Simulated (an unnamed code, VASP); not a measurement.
## Cross-check of ZnGaAsSe (GaAs/ZnSe(110) superlattice, 5 + 5 layers, a = 5.63 A) between VASP and the unnamed code

Wanted: the spread between two codes on one cell, functional and k mesh. The cell is taken from a series of runs on this material, whose earlier steps may have relaxed, scaled, displaced or heated it; both programs get it as it stands.

Main program and level: unnamed code; plane waves, with VASP 6.6.1 beside it; LDA.

## 1. The starting structure

The cell holds 20 atoms: 5 Ga, 5 As, 5 Zn and 5 Se. Its edges and angles: a = 5.630 Å, b = 3.981 Å, c = 19.905 Å, α = 90.0°, β = 90.0°, γ = 90.0°. The structure's axis is c.

## 2. The unnamed code: single point, LDA

The unnamed code runs on its default PAW (the set named soft_2) files.

A single point takes one fixed geometry, so differences don't come from the geometry; what else differs is listed under the comparison.

Contents of input.yaml:

```yaml
crystal:
  lattice:
    - [5.63, 0.0, 0.0]
    - [0.0, 3.9810111781, 0.0]
    - [0.0, 0.0, 19.9050558904]
  atoms:
    - { symbol: Ga, position: [0.0, 0.0, 0.0] }
    - { symbol: As, position: [0.25, 0.5, 0.0] }
    - { symbol: Ga, position: [0.5, 0.5, 0.1] }
    - { symbol: As, position: [0.75, 0.0, 0.1] }
    - { symbol: Ga, position: [0.0, 0.0, 0.2] }
    - { symbol: As, position: [0.25, 0.5, 0.2] }
    - { symbol: Ga, position: [0.5, 0.5, 0.3] }
    - { symbol: As, position: [0.75, 0.0, 0.3] }
    - { symbol: Ga, position: [0.0, 0.0, 0.4] }
    - { symbol: As, position: [0.25, 0.5, 0.4] }
    - { symbol: Zn, position: [0.5, 0.5, 0.5] }
    - { symbol: Se, position: [0.75, 0.0, 0.5] }
    - { symbol: Zn, position: [0.0, 0.0, 0.6] }
    - { symbol: Se, position: [0.25, 0.5, 0.6] }
    - { symbol: Zn, position: [0.5, 0.5, 0.7] }
    - { symbol: Se, position: [0.75, 0.0, 0.7] }
    - { symbol: Zn, position: [0.0, 0.0, 0.8] }
    - { symbol: Se, position: [0.25, 0.5, 0.8] }
    - { symbol: Zn, position: [0.5, 0.5, 0.9] }
    - { symbol: Se, position: [0.75, 0.0, 0.9] }
kpoints:
  mp_grid: { grid: [6, 8, 1] }
hamiltonian:
  xc: lda
scf:
  occupations: { method: fermi_dirac, width: 0.02 }
  convergence: { dr2_threshold: 1.0e-08 }
output:
  eigenvalues: true
  write_potential: true
  write_density: true
  volumetric_format: npy
checkpoint:
  write: relax.run
  compress: false
  write_wavefunctions: false
```

On the command line:

```bash
$ dft run input.yaml --threads 4 --pin off --max-ram 16384MiB --backend cpu --events-out ev --progress --plain --runs-dir out
```

Numbers of over 12 decimals in the logs are rounded to 6 here.

Output:

```text
Engine: dft, aarch64-unknown-linux-gnu
Pseudopotentials: kind: paw
Pseudopotential: Ga, paw, valence charge 13, recommended cutoff 420 eV (normal), Ga.paw
Pseudopotential: As, paw, valence charge 15, recommended cutoff 420 eV (normal), As.paw
Pseudopotential: Zn, paw, valence charge 12, recommended cutoff 420 eV (normal), Zn.paw
Pseudopotential: Se, paw, valence charge 16, recommended cutoff 420 eV (normal), Se.paw
Functional definition: SPW92
  exchange = slater_x
  correlation = pw_c
Crystal: 20 atoms, lattice volume = 446.134 Å³
Basis set: ecut = 420 eV, 8737 PW (Γ)
Bands: 168, of which v1, the nominal top of the filled ones, is band 140 counted from 1 (139 counted from 0)
Symmetry: 4 space group operations
Space group: Pmm2 (ITA 25), of the structure as read, at distance tolerance 7.6e-5 Å
k-points: 20 of 48 (time reversal used)
Non-local potential: Ga, projectors of the file, l = 0: 2, l = 1: 2, l = 2: 3, l = 3: 1
Non-local potential: As, projectors of the file, l = 0: 2, l = 1: 2, l = 2: 3, l = 3: 1
Non-local potential: Zn, projectors of the file, l = 0: 2, l = 1: 2, l = 2: 3, l = 3: 1
Non-local potential: Se, projectors of the file, l = 0: 2, l = 1: 2, l = 2: 3, l = 3: 1
PAW form: soft (Blöchl's): semilocal exchange-correlation on the pseudo side does not see the compensation charge
PAW frozen core: Ga, regenerated for the run's functional, and the local potential with it (the file was generated under x = pbe(κ = 0.804, μ = 0.219515), c = pbe(β = 0.066725))
PAW frozen core: As, regenerated for the run's functional, and the local potential with it (the file was generated under x = pbe(κ = 0.804, μ = 0.219515), c = pbe(β = 0.066725))
PAW frozen core: Zn, regenerated for the run's functional, and the local potential with it (the file was generated under x = pbe(κ = 0.804, μ = 0.219515), c = pbe(β = 0.066725))
PAW frozen core: Se, regenerated for the run's functional, and the local potential with it (the file was generated under x = pbe(κ = 0.804, μ = 0.219515), c = pbe(β = 0.066725))
PAW one-centre angular grid: Ga, 590 points (default); XC on 64 Gauss nodes
PAW one-centre angular grid: As, 590 points (default); XC on 64 Gauss nodes
PAW one-centre angular grid: Zn, 590 points (default); XC on 64 Gauss nodes
PAW one-centre angular grid: Se, 590 points (default); XC on 64 Gauss nodes
Initial density: superposition of atomic densities (neutral atoms: chi_scale 0, normalization atom), corrected by the library's trained network
Initial wavefunctions: pseudopotential atomic-orbital guess
Functional: x = slater, c = lda
SCF iter   1: F=—  HF=-85560.384891 eV  |F-HF|=—  |Δ(HF+E_count)|=         —  Δρ=5.28e-3  dr2=1.02e-1  ethr=1.77e-3  ⟨swp⟩=6.0  Hψ=12635  notcnv=0  defer=3
preconditioner: auto → Resta (q_TF=auto, 2.524 Å⁻¹)  ε∞=4.4  [insulator: Δε(μ)=0.285 eV  Ē_g=12.737 eV  σ=0.020 eV  W_gap=1.00  n_scr=128 (ndim 8)  ℏωp=23.6 eV  f_vac=0.097  D(μ)=0.00/eV (n_scr^D=0)  ε∞_Penn≈4.4]
SCF iter   2: F=—  HF=-85560.354387 eV  |F-HF|=—  |Δ(HF+E_count)|=   3.05e-2  Δρ=2.62e-3  dr2=1.95e-2  ethr=3.66e-5  ⟨swp⟩=2.0  Hψ=5098  notcnv=0  defer=442
SCF iter   3: F=—  HF=-85560.351871 eV  |F-HF|=—  |Δ(HF+E_count)|=   2.52e-3  Δρ=1.40e-3  dr2=4.73e-3  ethr=6.95e-6  ⟨swp⟩=2.0  Hψ=4136  notcnv=0  defer=442
SCF iter   4: F=—  HF=-85560.350567 eV  |F-HF|=—  |Δ(HF+E_count)|=   1.30e-3  Δρ=3.89e-4  dr2=5.99e-4  ethr=1.69e-6  ⟨swp⟩=2.0  Hψ=4050  notcnv=0  defer=442
SCF iter   5: F=—  HF=-85560.350465 eV  |F-HF|=—  |Δ(HF+E_count)|=   1.02e-4  Δρ=1.14e-4  dr2=7.17e-5  ethr=2.14e-7  ⟨swp⟩=2.0  Hψ=4016  notcnv=0  defer=442
SCF iter   6: F=—  HF=-85560.350479 eV  |F-HF|=—  |Δ(HF+E_count)|=   1.42e-5  Δρ=4.63e-5  dr2=1.07e-5  ethr=2.56e-8  ⟨swp⟩=2.0  Hψ=3895  notcnv=0  defer=442
SCF iter   7: F=—  HF=-85560.350538 eV  |F-HF|=—  |Δ(HF+E_count)|=   5.86e-5  Δρ=1.88e-5  dr2=1.32e-6  ethr=3.81e-9  ⟨swp⟩=2.0  Hψ=5018  notcnv=0  defer=442
SCF iter   8: F=—  HF=-85560.350538 eV  |F-HF|=—  |Δ(HF+E_count)|=   2.93e-7  Δρ=8.90e-6  dr2=2.71e-7  ethr=4.71e-10  ⟨swp⟩=2.0  Hψ=5018  notcnv=0  defer=442
SCF iter   9: F=—  HF=-85560.350537 eV  |F-HF|=—  |Δ(HF+E_count)|=   6.86e-8  Δρ=2.56e-6  dr2=2.35e-8  ethr=9.68e-11  ⟨swp⟩=2.0  Hψ=4017  notcnv=0  defer=442
SCF iter  10: F=-85560.350537 eV  HF=-85560.350537 eV  |F-HF|=4.95e-10  |Δ(HF+E_count)|=   2.21e-9  Δρ=1.10e-6  dr2=4.13e-9  ethr=3.57e-12  ⟨swp⟩=8.2  Hψ=12525  notcnv=0
SCF 1 converged in 10 iterations: F = -85560.350537 eV  dr2 = 4.13e-9
  greatest PAW one-centre occupation: 1.000 electrons in one spin orbital (limit 2), on the Se atom at site 19 (counted from 0), in its partial waves of l = 2
SCF converged after 10 iterations
Free energy (F): -85560.350537 eV
Harris-Foulkes:  -85560.350537 eV  (|F-HF|=4.95e-10)
Internal energy: -85560.350536 eV  (E = F + TS)
E sigma→0 (E₀):  -85560.350537 eV
Entropy (-TS):   -0.000002 eV (-0.000 meV/atom)
Fermi energy:    7.928411 eV
--- Per-component energies (eV) ---
  E_band       = -3539.511441
  E_kinetic    = 2359.223495
  E_local      = -41412.245299  (includes V_loc(G=0)·N_el)
  E_nonlocal   = -1055.487332
  E_hartree    = 19941.026562
  E_xc         = -1936.829093
  E_vxc        = -1454.244530  (∫ρ·V_xc dr)
  E_paw        = -36249.460155  (= ΣΔE_a)
  E_vpaw       = -1858.810272  (= ΣTr[D̂ρ^β])
  E_aug_tail   = -0.005257  (compensation charges beyond the density's cutoff)
  E_ewald      = -27244.464525
  E_core_change = 37.891068  (= ΣΔE_core)
  E_smearing   = -0.000002  (= −TS)
  E_closure    = 0.000000  (closes the sum)
  Σ components = -85560.350537   (vs F -85560.350537, Δ=0.00e0)
--- Band table (eV; the first three rows and the last of 20) ---
  k-point 0: bands = [... 136 lower, 7.4499, 7.4862, 7.5244, 7.7451, 8.1118, 9.3379, 9.6160, 9.6813, ... 24 higher]
  k-point 1: bands = [... 136 lower, 6.6990, 6.7416, 7.2483, 7.4747, 9.0540, 9.6949, 10.2597, 10.3097, ... 24 higher]
  k-point 2: bands = [... 136 lower, 6.1531, 6.1712, 6.4818, 7.2965, 9.6641, 9.8836, 9.9977, 10.1758, ... 24 higher]
  k-point 19: bands = [... 136 lower, 6.1759, 6.4118, 6.5912, 6.7581, 8.7491, 9.1819, 10.2524, 10.4429, ... 24 higher]
```

Elapsed: 70 s, on 4 threads of Arm Neoverse V1, shared host; peak memory 2.3 GiB.

Reading the cycles: dr2 is the Hartree energy of the density residual (eV), the measure of convergence; HF is the Harris–Foulkes estimate of the energy, which meets the free energy F at convergence.

[end of part 1 of 2]

[Lines on the potential files, build, host, timing and source positions are cut from VASP's logs without a mark.]

[Logs are printed without paths, hosts, clocks, repeated set-up lines and the standing remarks that a program may print on its own settings, such as how far it seeks lower states.]

[Hosts, paths, dates, database ids (printed as entryN), source tags and the programs' standing remarks are cut or masked in the printed files.]

[VASP runs that did not converge can be left out without a line of their own.]
